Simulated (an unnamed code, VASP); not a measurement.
# TaInSe3: VASP beside the unnamed code, part 3 of 3

Aim: how closely do two programs agree when they are given the same cell, functional and k mesh? The cell is generated by rule, not measured, and may not be a known phase. The cell is taken from a series of runs on this material, whose earlier steps may have relaxed, scaled, displaced or heated it; both programs get it as it stands.

VASP 6.6.1 and the unnamed code.

So far: The structure; the unnamed code: zone-centre phonons, PBEsol; VASP: zone-centre phonons, PBEsol.

### 3. VASP: zone-centre phonons, PBEsol (continued)

Level of this step: PBEsol; plane waves and PAW (In_d, Ta_pv, Se); invented cell (VASP).

Numbers of over 12 decimals in the logs are rounded to 6 here.

Parts of OUTCAR (step 3):

```text
ion  position               nearest neighbor table
   1  0.000  0.000  0.000-
   2  0.500  0.500  0.500-   3 2.51   4 2.51   5 2.51   3 2.51   4 2.51   5 2.51
   3  0.500  0.500  0.000-   2 2.51   2 2.51
   4  0.500  0.000  0.500-   2 2.51   2 2.51
   5  0.000  0.500  0.500-   2 2.51   2 2.51

  LATTYP: Found a simple cubic cell.
 ALAT       =     5.0192521560

 Subroutine GETGRP returns: Found 48 space group operations
 (whereof 48 operations were pure point group operations)

The static configuration has the point symmetry O_h .

 Found     20 irreducible k-points:

   k-points           NKPTS =     20   k-points in BZ     NKDIM =     20   number of bands    NBANDS=     27

   dimension x,y,z NGX =    40 NGY =   40 NGZ =   40
   dimension x,y,z NGXF=    80 NGYF=   80 NGZF=   80

   ENCUT  =  500.0 eV  36.75 Ry    6.06 a.u.   9.15  9.15  9.15*2*pi/ulx,y,z

   NELECT =      42.0000    total number of electrons

 k-points in reciprocal lattice and weights: Automatic mesh
   0.00000000  0.00000000  0.00000000       0.005
   0.16666667  0.00000000  0.00000000       0.028
   0.33333333  0.00000000  0.00000000       0.028
   0.50000000  0.00000000  0.00000000       0.014
   0.16666667  0.16666667  0.00000000       0.056
   0.33333333  0.16666667  0.00000000       0.111
   0.50000000  0.16666667  0.00000000       0.056
   0.33333333  0.33333333  0.00000000       0.056
   0.50000000  0.33333333  0.00000000       0.056
[...]
0.50000000  0.50000000  0.33333333       0.028
   0.50000000  0.50000000  0.50000000       0.005

 average (electrostatic) potential at core
       1 -96.6054       2 -39.7368       3 -53.9427       4 -53.9427       5 -53.9427

  Total        0.1465549      0.1465549      0.1465549     -0.0000000      0.0000000     -0.0000000
  in kB        1.8569233      1.8569233      1.8569233     -0.0000000      0.0000000     -0.0000000
  external PRESSURE =       1.8569233 kB  Pullay stress =       0.0000000 kB

  energy-cutoff  :      500.00
  volume of cell :      126.45
      direct lattice vectors                 reciprocal lattice vectors
     5.019252156  0.000000000  0.000000000     0.199232868  0.000000000  0.000000000
     0.000000000  5.019252156  0.000000000     0.000000000  0.199232868  0.000000000
     0.000000000  0.000000000  5.019252156     0.000000000  0.000000000  0.199232868

 POSITION                                       TOTAL-FORCE (eV/Angst)
 -----------------------------------------------------------------------------------
      0.00000      0.00000      0.00000         0.000000      0.000000      0.000000
      2.50963      2.50963      2.50963         0.000000      0.000000      0.000000
      2.50963      2.50963      0.00000         0.000000      0.000000      0.000000
      2.50963      0.00000      2.50963         0.000000      0.000000      0.000000
      0.00000      2.50963      2.50963         0.000000      0.000000      0.000000
 -----------------------------------------------------------------------------------
    total drift:                                0.000000     -0.000000     -0.000000

 Eigenvectors and eigenvalues of the dynamical matrix
 ----------------------------------------------------

   1 f  =    6.771067 THz    42.543867 2PiTHz  225.858475 cm-1    28.002869 meV
             X         Y         Z           dx          dy          dz
      0.000000  0.000000  0.000000     0.000047    0.003270   -0.000000
      2.509626  2.509626  2.509626     0.004662    0.322193   -0.000000
      2.509626  2.509626  0.000000     0.002964    0.204858    0.000000
      2.509626  0.000000  2.509626     0.002964   -0.901132   -0.000000
      0.000000  2.509626  2.509626    -0.013038    0.204858   -0.000000

   2 f  =    6.771067 THz    42.543867 2PiTHz  225.858475 cm-1    28.002869 meV
             X         Y         Z           dx          dy          dz
      0.000000  0.000000  0.000000     0.003270   -0.000047    0.000000
      2.509626  2.509626  2.509626     0.322193   -0.004662    0.000000
      2.509626  2.509626  0.000000     0.204858   -0.002964    0.000000
      2.509626  0.000000  2.509626     0.204858    0.013038    0.000000
      0.000000  2.509626  2.509626    -0.901132   -0.002964   -0.000000

   3 f  =    6.771067 THz    42.543867 2PiTHz  225.858475 cm-1    28.002869 meV
             X         Y         Z           dx          dy          dz
      0.000000  0.000000  0.000000    -0.000000   -0.000000   -0.003271
      2.509626  2.509626  2.509626    -0.000000   -0.000000   -0.322226
      2.509626  2.509626  0.000000    -0.000000   -0.000000    0.901226
      2.509626  0.000000  2.509626    -0.000000    0.000000   -0.204879
      0.000000  2.509626  2.509626     0.000000   -0.000000   -0.204879

   4 f  =    1.731517 THz    10.879440 2PiTHz   57.757176 cm-1     7.160974 meV
             X         Y         Z           dx          dy          dz
      0.000000  0.000000  0.000000     0.000000    0.000000    0.000000
      2.509626  2.509626  2.509626     0.000000    0.000000   -0.000000
      2.509626  2.509626  0.000000     0.458431    0.536723   -0.000000
      2.509626  0.000000  2.509626    -0.458431    0.000000   -0.042063
      0.000000  2.509626  2.509626     0.000000   -0.536723    0.042063

   5 f  =    1.731517 THz    10.879440 2PiTHz   57.757176 cm-1     7.160974 meV
             X         Y         Z           dx          dy          dz
      0.000000  0.000000  0.000000     0.000000   -0.000000   -0.000000
      2.509626  2.509626  2.509626    -0.000000    0.000000    0.000000
      2.509626  2.509626  0.000000     0.538068   -0.454929    0.000000
      2.509626  0.000000  2.509626    -0.538068    0.000000    0.059344
      0.000000  2.509626  2.509626     0.000000    0.454929   -0.059344

   6 f  =    1.731517 THz    10.879440 2PiTHz   57.757176 cm-1     7.160974 meV
             X         Y         Z           dx          dy          dz
      0.000000  0.000000  0.000000    -0.000000   -0.000000   -0.000000
      2.509626  2.509626  2.509626     0.000000    0.000000    0.000000
      2.509626  2.509626  0.000000     0.017983   -0.070481    0.000000
      2.509626  0.000000  2.509626    -0.017983    0.000000   -0.703356
      0.000000  2.509626  2.509626     0.000000    0.070481    0.703356

   7 f  =    1.475607 THz     9.271514 2PiTHz   49.220961 cm-1     6.102619 meV
             X         Y         Z           dx          dy          dz
      0.000000  0.000000  0.000000     0.065829   -0.101165    0.191143
      2.509626  2.509626  2.509626    -0.213349    0.327873   -0.619492
      2.509626  2.509626  0.000000     0.131689   -0.202378   -0.046945
      2.509626  0.000000  2.509626     0.131689    0.024846    0.382379
      0.000000  2.509626  2.509626    -0.016168   -0.202378    0.382379

   8 f  =    1.475607 THz     9.271514 2PiTHz   49.220961 cm-1     6.102619 meV
             X         Y         Z           dx          dy          dz
      0.000000  0.000000  0.000000     0.071182   -0.178534   -0.119006
      2.509626  2.509626  2.509626    -0.230699    0.578625    0.385695
      2.509626  2.509626  0.000000     0.142398   -0.357154    0.029228
      2.509626  0.000000  2.509626     0.142398    0.043849   -0.238068
      0.000000  2.509626  2.509626    -0.017483   -0.357154   -0.238068

   9 f  =    1.475607 THz     9.271514 2PiTHz   49.220961 cm-1     6.102619 meV
             X         Y         Z           dx          dy          dz
      0.000000  0.000000  0.000000     0.204214    0.094841   -0.020134
      2.509626  2.509626  2.509626    -0.661853   -0.307379    0.065254
      2.509626  2.509626  0.000000     0.408526    0.189728    0.004945
      2.509626  0.000000  2.509626     0.408526   -0.023293   -0.040278
      0.000000  2.509626  2.509626    -0.050156    0.189728   -0.040278

  10 f  =    0.063005 THz     0.395874 2PiTHz    2.101630 cm-1     0.260569 meV
             X         Y         Z           dx          dy          dz
      0.000000  0.000000  0.000000     0.068567   -0.090922   -0.513408
      2.509626  2.509626  2.509626     0.075019   -0.099478   -0.561720
      2.509626  2.509626  0.000000     0.046594   -0.061785   -0.361326
      2.509626  0.000000  2.509626     0.046594   -0.063989   -0.348880
      0.000000  2.509626  2.509626     0.048256   -0.061785   -0.348880

  11 f  =    0.063005 THz     0.395874 2PiTHz    2.101630 cm-1     0.260569 meV
             X         Y         Z           dx          dy          dz
      0.000000  0.000000  0.000000    -0.250682    0.448302   -0.112871
      2.509626  2.509626  2.509626    -0.274271    0.490487   -0.123492
      2.509626  2.509626  0.000000    -0.170348    0.304638   -0.079436
      2.509626  0.000000  2.509626    -0.170348    0.315506   -0.076700
      0.000000  2.509626  2.509626    -0.176425    0.304638   -0.076700

  12 f  =    0.063005 THz     0.395874 2PiTHz    2.101630 cm-1     0.260569 meV
             X         Y         Z           dx          dy          dz
      0.000000  0.000000  0.000000     0.457179    0.259451    0.015110
      2.509626  2.509626  2.509626     0.500200    0.283865    0.016532
      2.509626  2.509626  0.000000     0.310671    0.176307    0.010634
      2.509626  0.000000  2.509626     0.310671    0.182596    0.010268
      0.000000  2.509626  2.509626     0.321754    0.176307    0.010268

  13 f/i=    0.847054 THz     5.322199 2PiTHz   28.254691 cm-1     3.503134 meV
             X         Y         Z           dx          dy          dz
      0.000000  0.000000  0.000000     0.232953   -0.743669    0.254987
      2.509626  2.509626  2.509626    -0.047818    0.152652   -0.052341
      2.509626  2.509626  0.000000    -0.100769    0.321692   -0.067939
      2.509626  0.000000  2.509626    -0.100769    0.198143   -0.110301
      0.000000  2.509626  2.509626    -0.062068    0.321692   -0.110301

  14 f/i=    0.847054 THz     5.322199 2PiTHz   28.254691 cm-1     3.503134 meV
             X         Y         Z           dx          dy          dz
      0.000000  0.000000  0.000000     0.117320   -0.230084   -0.778221
      2.509626  2.509626  2.509626    -0.024082    0.047229    0.159744
      2.509626  2.509626  0.000000    -0.050749    0.099528    0.207349
      2.509626  0.000000  2.509626    -0.050749    0.061304    0.336638
      0.000000  2.509626  2.509626    -0.031259    0.099528    0.336638

  15 f/i=    0.847054 THz     5.322199 2PiTHz   28.254691 cm-1     3.503134 meV
             X         Y         Z           dx          dy          dz
      0.000000  0.000000  0.000000     0.777367    0.257579    0.041037
      2.509626  2.509626  2.509626    -0.159569   -0.052873   -0.008424
      2.509626  2.509626  0.000000    -0.336268   -0.111422   -0.010934
      2.509626  0.000000  2.509626    -0.336268   -0.068629   -0.017751
      0.000000  2.509626  2.509626    -0.207122   -0.111422   -0.017751

 ELASTIC MODULI CONTR FROM IONIC RELAXATION (kBar)
 Direction    XX          YY          ZZ          XY          YZ          ZX
 --------------------------------------------------------------------------------
 XX           0.0000      0.0000      0.0000      0.0000      0.0000      0.0000
 YY           0.0000      0.0000      0.0000      0.0000      0.0000      0.0000
 ZZ           0.0000      0.0000      0.0000      0.0000      0.0000      0.0000
 XY           0.0000      0.0000      0.0000      0.0000      0.0000      0.0000
 YZ           0.0000      0.0000      0.0000      0.0000      0.0000      0.0000
 ZX           0.0000      0.0000      0.0000      0.0000      0.0000      0.0000
 --------------------------------------------------------------------------------
```

The k-mesh is coarse for a metal.

### 4. Side by side

Known differences besides the potentials themselves: VASP's run holds the zone centre alone; the data sets hold 74 valence electrons in the unnamed code (on its default PAW (the set named soft_2) files) and 42 in VASP; the cutoff is 420 eV in the unnamed code and 500 eV in VASP; the unnamed code makes its cores anew for this functional, VASP keeps those of its PBE data sets. Total energies have different zeros and are not compared.

Both answers:

```
                                                   quantity  unnamed  VASP  difference
optical mode 1 to 3 (imaginary, printed as negative) (cm⁻¹)   -31.2  -28.3        -2.9
                                 optical mode 4 to 6 (cm⁻¹)    51.6   49.2        +2.3
                                 optical mode 7 to 9 (cm⁻¹)    59.3   57.8     +2.67 %
                               optical mode 10 to 12 (cm⁻¹)   225.0  225.9     -0.38 %
```

Modes are paired by rising frequency, not by their patterns, so a pair may set unlike modes beside each other; they are those without the splitting of longitudinal modes.

### 5. What came out

```
r.m.s. difference of the optical zone-centre modes, each program's sorted by frequency (zone-centre phonons, PBEsol) : 2.1 cm⁻¹
difference in optical mode 7 to 9 (zone-centre phonons, PBEsol)                                                      : +2.7 %
```

In words: The r.m.s. difference of the optical zone-centre modes, each program's sorted by frequency is 2.1 cm⁻¹ (zone-centre phonons, PBEsol). The data sets hold unlike numbers of valence electrons (74 in the unnamed code and 42 in VASP), so part of the differences may come from the potentials. Among the rows given in per cent, the largest difference of the zone-centre phonons, PBEsol pair is in optical mode 7 to 9, +2.7 %. Such differences can come from data sets, numerical settings and the points named under the comparisons, not from the functional's error against experiment.

Run times and hardware (DFPT phonons, PBEsol, TaInSe3, 5 atoms, k-mesh 6×6×6), on shared hosts:

| program | cutoff | q-mesh | hardware | wall time |
| --- | --- | --- | --- | --- |
| VASP | 500 eV | – | 2 MPI ranks of AMD EPYC 9R45 (Zen 5) | not given |
| unnamed code | 420 eV | 2×2×2 | 8 threads of Arm Neoverse N1 | 6.8 min |

[Lines on the potential files, build, host, timing and source positions are cut from VASP's logs without a mark.]

[Logs are printed without paths, hosts, clocks, repeated set-up lines and the standing remarks that a program may print on its own settings, such as how far it seeks lower states.]

[Hosts, paths, dates, database ids (printed as entryN), source tags and the programs' standing remarks are cut or masked in the printed files.]

[VASP runs that did not converge can be left out without a line of their own.]
